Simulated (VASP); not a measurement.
# Na2YAuI6: cell size against the level of theory

Wanted: equilibrium cells of Na2YAuI6 at many levels, with their cost. The levels: PBE, LDA, PBEsol, r2SCAN, PBE + D3(BJ), optPBE-vdW, BLYP + D3(BJ), TPSS + D4 and TPSS + D3(BJ). The cell is invented: it takes the structure of a Materials Project entry for K2InAuI6 (space group 225 there), with some of its atoms replaced by other elements, volume scaled by an estimate. It may not be a known or stable phase.

Main program and level: VASP 6.6.1; PBE; plane waves and PAW (Au, I, Y_sv, Na_pv), in the first sound run; inputs show where later runs differ.

## Step 1: Set-up

Before any relaxation, the start is as follows. The structure is cubic, space group Fm-3m (No. 225). The conventional cell has a = 11.521 Å, b = 11.521 Å, c = 11.521 Å, α = 90.00°, β = 90.00°, γ = 90.00°. Nearest to Au lie 6 I at 2.86 Å. Nearest to I lie 1 Au at 2.86 Å and 1 Y at 2.90 Å. Y has 6 I at 2.90 Å nearest. Na has 12 I at 4.07 Å nearest. It derives from K2InAuI6. it takes the structure of a Materials Project entry for K2InAuI6 (space group 225 there), with some of its atoms replaced by other elements, volume scaled by an estimate. Farther neighbours and most contacts between anions are not listed.

Coordinates:

```cif
data_structure
_symmetry_space_group_name_H-M 'P 1'
_symmetry_Int_Tables_number 1
_cell_length_a 8.1467
_cell_length_b 8.1467
_cell_length_c 8.1467
_cell_angle_alpha 60.000
_cell_angle_beta 60.000
_cell_angle_gamma 60.000
_cell_volume 382.33
loop_
_atom_site_label
_atom_site_type_symbol
_atom_site_fract_x
_atom_site_fract_y
_atom_site_fract_z
_atom_site_occupancy
Au1 Au 0.50000 0.50000 0.50000 1
I2 I 0.74788 0.25212 0.25212 1
I3 I 0.25212 0.25212 0.74788 1
I4 I 0.25212 0.74788 0.74788 1
I5 I 0.25212 0.74788 0.25212 1
I6 I 0.74788 0.25212 0.74788 1
I7 I 0.74788 0.74788 0.25212 1
Y8 Y 0.00000 0.00000 0.00000 1
Na9 Na 0.75000 0.75000 0.75000 1
Na10 Na 0.25000 0.25000 0.25000 1
```

## Step 2: Relaxation with PBE

Properties are meant for the cell that this level of theory prefers, so cell and atoms are relaxed first (ISIF = 3) until forces and stress are small; EDIFFG sets the threshold. PBE, the usual starting point, adds the gradient of the density.

INCAR reads:

```
SYSTEM = Na2YAuI6
PREC = Accurate
ENCUT = 520
EDIFF = 1E-06
NELM = 100
ISMEAR = -1
SIGMA = 0.05
LREAL = .FALSE.
ALGO = Normal
GGA = PE
LORBIT = 11
LWAVE = .FALSE.
LCHARG = .FALSE.
KPAR = 4
IBRION = 2
NSW = 60
ISIF = 3
EDIFFG = -0.01
```

POSCAR reads:

```
Na2YAuI6
1.0
    0.0000000000      5.7606010000      5.7606010000
    5.7606010000      0.0000000000      5.7606010000
    5.7606010000      5.7606010000      0.0000000000
Au I Y Na
1 6 1 2
Direct
    0.5000000000      0.5000000000      0.5000000000
    0.7478780000      0.2521220000      0.2521220000
    0.2521220000      0.2521220000      0.7478780000
    0.2521220000      0.7478780000      0.7478780000
    0.2521220000      0.7478780000      0.2521220000
    0.7478780000      0.2521220000      0.7478780000
    0.7478780000      0.7478780000      0.2521220000
    0.0000000000      0.0000000000      0.0000000000
    0.7500000000      0.7500000000      0.7500000000
    0.2500000000      0.2500000000      0.2500000000
```

KPOINTS reads:

```
Automatic mesh
0
Gamma
4 4 4
0 0 0
```

The projector-augmented-wave data sets are Au, I, Y_sv and Na_pv (PBE family, release 64).

Started as:

```sh
mpirun -np 4 vasp_std
```

The log of the run:

```text
[banner, memory and clock lines left out]
running    4 mpi-ranks, on    1 nodes
 distrk:  each k-point on    1 cores,    4 groups
 distr:  one band on    1 cores,    1 groups

 POSCAR found type information on POSCAR AuI Y Na
 POSCAR found :  4 types and      10 ions
 LDA part: xc-table for (Slater+PW92), standard interpolation
 POSCAR, INCAR and KPOINTS ok, starting setup
 FFT: planning ... GRIDC
 FFT: planning ... GRID_SOFT
 FFT: planning ... GRID
 WAVECAR not read
 entering main loop
       N       E                     dE             d eps       ncg     rms          rms(c)
DAV:   1     0.601668352162E+03    0.60167E+03   -0.33217E+04   744   0.148E+03
DAV:   2     0.325711900639E+02   -0.56910E+03   -0.55122E+03   896   0.314E+02
DAV:   3    -0.274541094027E+02   -0.60025E+02   -0.59010E+02   928   0.106E+02
DAV:   4    -0.306422177469E+02   -0.31881E+01   -0.31752E+01  1174   0.225E+01
DAV:   5    -0.307357933795E+02   -0.93576E-01   -0.93443E-01  1088   0.354E+00    0.335E+01
DAV:   6    -0.296425281954E+02    0.10933E+01   -0.22497E+00   814   0.857E+00    0.224E+01
DAV:   7    -0.295081075361E+02    0.13442E+00   -0.26151E+00   942   0.548E+00    0.389E+00
DAV:   8    -0.294396065352E+02    0.68501E-01   -0.29203E-01   920   0.231E+00    0.182E+00
DAV:   9    -0.294335711496E+02    0.60354E-02   -0.73789E-02   948   0.102E+00    0.669E-01
DAV:  10    -0.294334796193E+02    0.91530E-04   -0.43206E-03   982   0.322E-01    0.217E-01
DAV:  11    -0.294333148583E+02    0.16476E-03   -0.14007E-03   932   0.199E-01    0.504E-02
DAV:  12    -0.294333362663E+02   -0.21408E-04   -0.52354E-04   968   0.109E-01    0.715E-02
DAV:  13    -0.294333328412E+02    0.34251E-05   -0.11164E-04   906   0.517E-02    0.258E-02
DAV:  14    -0.294333326510E+02    0.19021E-06   -0.62216E-06   876   0.126E-02
   1 F= -.29433333E+02 E0= -.29433332E+02  d E =-.294333E+02
 curvature:   0.00 expect dE= 0.000E+00 dE for cont linesearch  0.000E+00
 trial: gam= 0.00000 g(F)=  0.235E-02 g(S)=  0.990E+00 ort = 0.000E+00 (trialstep = 0.100E+01)
 search vector abs. value=  0.992E+00
 bond charge predicted
       N       E                     dE             d eps       ncg     rms          rms(c)
DAV:   1    -0.356521033162E+02   -0.62188E+01   -0.14187E+02   784   0.750E+01    0.182E+01
DAV:   2    -0.313041960277E+02    0.43479E+01   -0.12709E+01  1008   0.188E+01    0.821E+00
DAV:   3    -0.301423960979E+02    0.11618E+01   -0.20068E+00   974   0.710E+00    0.586E+00
DAV:   4    -0.298999484063E+02    0.24245E+00   -0.99364E-01  1152   0.294E+00    0.342E+00
DAV:   5    -0.298939732153E+02    0.59752E-02   -0.17676E-01  1108   0.181E+00    0.179E+00
DAV:   6    -0.298985375893E+02   -0.45644E-02   -0.27485E-02  1140   0.687E-01    0.537E-01
DAV:   7    -0.298983016943E+02    0.23590E-03   -0.63292E-03  1128   0.276E-01    0.277E-01
DAV:   8    -0.298984603561E+02   -0.15866E-03   -0.97638E-04  1110   0.107E-01    0.104E-01
DAV:   9    -0.298984477430E+02    0.12613E-04   -0.22947E-04   872   0.804E-02    0.231E-02
DAV:  10    -0.298984517172E+02   -0.39742E-05   -0.26370E-05   844   0.306E-02    0.160E-02
DAV:  11    -0.298984573717E+02   -0.56545E-05   -0.12390E-05   864   0.141E-02    0.161E-02
DAV:  12    -0.298984565321E+02    0.83964E-06   -0.14897E-06   588   0.843E-03
   2 F= -.29898457E+02 E0= -.29898456E+02  d E =-.465124E+00
[...]
3 F= -.29898486E+02 E0= -.29898485E+02  d E =-.465154E+00
[...]
4 F= -.29903027E+02 E0= -.29903026E+02  d E =-.454074E-02
 trial-energy change:   -0.004541  1 .order   -0.004523   -0.005715   -0.003332
 step:   2.2765(harm=  2.4032)  dis= 0.01535  next Energy=   -29.905182 (dE=-0.670E-02)
 bond charge predicted
       N       E                     dE             d eps       ncg     rms          rms(c)
DAV:   1    -0.299050245021E+02   -0.19976E-02   -0.37054E-01   754   0.214E+00    0.448E-01
DAV:   2    -0.299058179257E+02   -0.79342E-03   -0.20247E-02   800   0.548E-01    0.381E-01
DAV:   3    -0.299055778277E+02    0.24010E-03   -0.74067E-04   948   0.122E-01    0.233E-01
DAV:   4    -0.299054200681E+02    0.15776E-03   -0.44633E-04  1006   0.811E-02    0.553E-02
DAV:   5    -0.299054213463E+02   -0.12782E-05   -0.10340E-04  1028   0.362E-02    0.372E-02
DAV:   6    -0.299054216884E+02   -0.34204E-06   -0.10783E-05  1116   0.117E-02    0.225E-02
DAV:   7    -0.299054207279E+02    0.96051E-06   -0.45096E-06   842   0.924E-03
   5 F= -.29905421E+02 E0= -.29905420E+02  d E =-.693455E-02
 curvature:  -1.20 expect dE=-0.552E-04 dE for cont linesearch -0.356E-04
 trial: gam=-0.05932 g(F)=  0.240E-04 g(S)=  0.220E-04 ort = 0.413E-03 (trialstep = 0.126E+01)
 search vector abs. value=  0.172E-04
 reached required accuracy - stopping structural energy minimisation
```

Elapsed: 5.8 min, on 4 MPI ranks of AMD EPYC 7R43, shared host; peak memory 3 GiB.

The logs omit lines about the potential files and the build; timing stands in the text.

From OUTCAR (step 2):

```text
ion  position               nearest neighbor table
   1  0.500  0.500  0.500-   2 2.86   3 2.86   4 2.86   5 2.86   6 2.86   7 2.86
   2  0.748  0.252  0.252-   1 2.86   8 2.90
   3  0.252  0.252  0.748-   1 2.86   8 2.90
   4  0.252  0.748  0.748-   1 2.86   8 2.90
   5  0.252  0.748  0.252-   1 2.86   8 2.90
   6  0.748  0.252  0.748-   1 2.86   8 2.90
   7  0.748  0.748  0.252-   1 2.86   8 2.90
   8  0.000  0.000  0.000-   2 2.90   3 2.90   4 2.90   5 2.90   6 2.90   7 2.90
   9  0.750  0.750  0.750-
  10  0.250  0.250  0.250-

  LATTYP: Found a face centered cubic cell.
 ALAT       =    11.5212020000

 Subroutine GETGRP returns: Found 48 space group operations
 (whereof 48 operations were pure point group operations)

The static configuration has the point symmetry O_h .

 Found      8 irreducible k-points:

   k-points           NKPTS =      8   k-points in BZ     NKDIM =      8   number of bands    NBANDS=     46

   dimension x,y,z NGX =    64 NGY =   64 NGZ =   64
   dimension x,y,z NGXF=   128 NGYF=  128 NGZF=  128

   ENCUT  =  520.0 eV  38.22 Ry    6.18 a.u.  15.15 15.15 15.15*2*pi/ulx,y,z

   NELECT =      78.0000    total number of electrons

 k-points in reciprocal lattice and weights: Automatic mesh
   0.00000000  0.00000000  0.00000000       0.016
   0.25000000  0.00000000  0.00000000       0.125
   0.50000000  0.00000000  0.00000000       0.062
   0.25000000  0.25000000  0.00000000       0.094
   0.50000000  0.25000000  0.00000000       0.375
  -0.25000000  0.25000000  0.00000000       0.188
   0.50000000  0.50000000  0.00000000       0.047
  -0.25000000  0.50000000  0.25000000       0.094

 average (electrostatic) potential at core
       1 -70.3111       2 -93.5891       3 -93.5891       4 -93.5891       5 -93.5891
       6 -93.5891       7 -93.5891       8 -39.3553       9 -49.4583      10 -49.4583

 E-fermi :   2.1714

 k-point     1 :       0.0000    0.0000    0.0000
  band No.  band energies     occupation
    ...
     35       0.9039      2.00000
     36       0.9039      2.00000
     37       0.9868      2.00000
     38       0.9868      2.00000
     39       0.9868      2.00000
     40       2.6754      0.00008
     41       3.4087      0.00000
     42       3.7315      0.00000
     43       4.1586      0.00000
     44       4.1586      0.00000
    ...

 k-point     2 :       0.2500    0.0000    0.0000
  band No.  band energies     occupation
    ...
     35       0.7820      2.00000
     36       0.7820      2.00000
     37       0.8651      2.00000
     38       1.2866      2.00000
     39       1.2866      2.00000
     40       3.2647      0.00000
     41       3.8107      0.00000
     42       4.0062      0.00000
     43       4.2520      0.00000
     44       4.2520      0.00000
    ...

 k-point     3 :       0.5000    0.0000    0.0000
  band No.  band energies     occupation
    ...
     35       0.5155      2.00000
     36       0.5815      2.00000
     37       0.6125      2.00000
     38       1.5251      2.00000
     39       1.5251      2.00000
     40       3.8918      0.00000
     41       3.9773      0.00000
     42       4.3300      0.00000
     43       4.3300      0.00000
     44       4.5290      0.00000
    ...

  Total        0.0389491      0.0389491      0.0389491      0.0000000      0.0000000      0.0000000
  in kB        0.1446134      0.1446134      0.1446134      0.0000000      0.0000000      0.0000000
  external PRESSURE =       0.1446134 kB  Pullay stress =       0.0000000 kB

  energy-cutoff  :      520.00
  volume of cell :      431.52
      direct lattice vectors                 reciprocal lattice vectors
    -0.000000000  5.997772759  5.997772759    -0.083364279  0.083364279  0.083364279
     5.997772759  0.000000000  5.997772759     0.083364279 -0.083364279  0.083364279
     5.997772759  5.997772759  0.000000000     0.083364279  0.083364279 -0.083364279

 POSITION                                       TOTAL-FORCE (eV/Angst)
 -----------------------------------------------------------------------------------
      5.99777      5.99777      5.99777         0.000000      0.000000     -0.000000
      3.01355      5.99777      5.99777        -0.009115      0.000000     -0.000000
      5.99777      5.99777      3.01355         0.000000      0.000000     -0.009115
      8.98199      5.99777      5.99777         0.009115      0.000000     -0.000000
      5.99777      3.01355      5.99777         0.000000     -0.009115     -0.000000
      5.99777      8.98199      5.99777         0.000000      0.009115     -0.000000
      5.99777      5.99777      8.98199         0.000000      0.000000      0.009115
      0.00000      0.00000      0.00000         0.000000      0.000000     -0.000000
      8.99666      8.99666      8.99666        -0.000000     -0.000000     -0.000000
      2.99889      2.99889      2.99889         0.000000      0.000000     -0.000000
 -----------------------------------------------------------------------------------
    total drift:                                0.000000      0.000000     -0.000000

  FREE ENERGIE OF THE ION-ELECTRON SYSTEM (eV)
  ---------------------------------------------------
  free  energy   TOTEN  =       -29.9054207279 eV

  energy  without entropy=      -29.9054190592  energy(sigma->0) =      -29.90541989

 reached required accuracy - stopping structural energy minimisation

 total charge
# of ion       s       p       d       f       tot
--------------------------------------------------
    1        0.385   0.185   8.977   0.000   9.547
    2        1.505   2.801   0.014   0.000   4.319
    3        1.505   2.801   0.014   0.000   4.319
    4        1.505   2.801   0.014   0.000   4.319
    5        1.505   2.801   0.014   0.000   4.319
    6        1.505   2.801   0.014   0.000   4.319
    7        1.505   2.801   0.014   0.000   4.319
    8        2.181   6.306   0.852   0.048   9.388
    9        0.010   5.948   0.000   0.000   5.958
   10        0.010   5.948   0.000   0.000   5.958
--------------------------------------------------
tot         11.615  35.190   9.913   0.048  56.765

[... 3 further parts left out ...]
```

The gap is read on the k-mesh alone, so it is an upper bound where the band edges lie off the mesh. After so large a change of volume the plane waves of the start cell no longer fit, so the final stress carries a basis-set error. The run keeps the 48 symmetry operations of its start, so it cannot find a distortion of lower symmetry.

Relaxation path:

```tsv
step	energy less that of the first step (eV)	largest force (eV/Å)	pressure (GPa)	volume (Å³)
1	0.0000	0.0901	3.47	382.33
2	-0.4651	0.1382	0.03	429.93
3	-0.4652	0.1403	0.01	430.41
4	-0.4697	0.0820	0.00	430.90
5	-0.4721	0.0091	0.01	431.52
```

```tsv
conventional cell, symmetrised	before	after	change
a (Å)	11.521	11.996	+4.1 %
b (Å)	11.521	11.996	+4.1 %
c (Å)	11.521	11.996	+4.1 %
volume (Å³/atom)	38.23	43.15	+12.9 %
```

The atoms that moved most (Å, as changes of fractional coordinates times the final cell):

```tsv
atom	dx	dy	dz	length
I2	-0.011	0.000	0.000	0.011
I3	0.000	0.000	-0.011	0.011
I5	0.000	-0.011	0.000	0.011
I4	0.011	0.000	0.000	0.011
I7	0.000	0.000	0.011	0.011
I6	0.000	0.011	0.000	0.011
```

The relaxed structure:

```xyz
10
Lattice="0.0000 5.9978 5.9978 5.9978 0.0000 5.9978 5.9978 5.9978 0.0000" Properties=species:S:1:pos:R:3 pbc="T T T"
Au    5.9978    5.9978    5.9978
I     3.0136    5.9978    5.9978
I     5.9978    5.9978    3.0136
I     8.9820    5.9978    5.9978
I     5.9978    3.0136    5.9978
I     5.9978    8.9820    5.9978
I     5.9978    5.9978    8.9820
Y     0.0000    0.0000    0.0000
Na    8.9967    8.9967    8.9967
Na    2.9989    2.9989    2.9989
```

Numbers from this step:

- electrons: 78
- bands: 46
- irreducible k-points: 8
- symmetry operations: 48
- free energy (TOTEN): -29.91 eV
- Fermi energy: 2.171 eV
- pressure: 0.01446 GPa
- metallic: no
- valence top at k: 0.5, 0, 0
- conduction bottom at k: 0, 0, 0
- least direct gap at k: 0, 0, 0
- SCF cycles over all ionic steps: 46
- gap on the k-mesh: 1.150 eV
- least direct gap on the k-mesh: 1.689 eV

It ends with a largest force of 0.009 eV/Å and a pressure of 0.01 GPa. The conventional cell has a = 11.996 Å.

(Continued in part 2 of 3.)

[Lines on the potential files, build, host, timing and source positions are cut from VASP's logs without a mark.]

[Logs are printed without paths, hosts, clocks, repeated set-up lines and the standing remarks that a program may print on its own settings, such as how far it seeks lower states.]

[Hosts, paths, dates, database ids (printed as entryN), source tags and the programs' standing remarks are cut or masked in the printed files.]

[A measured line is paired with the nearest computed mode of its activity, which favours agreement.]

[In band tables of VASP the shares of atoms and orbitals are scaled to a sum of 1 inside the atoms' spheres.]
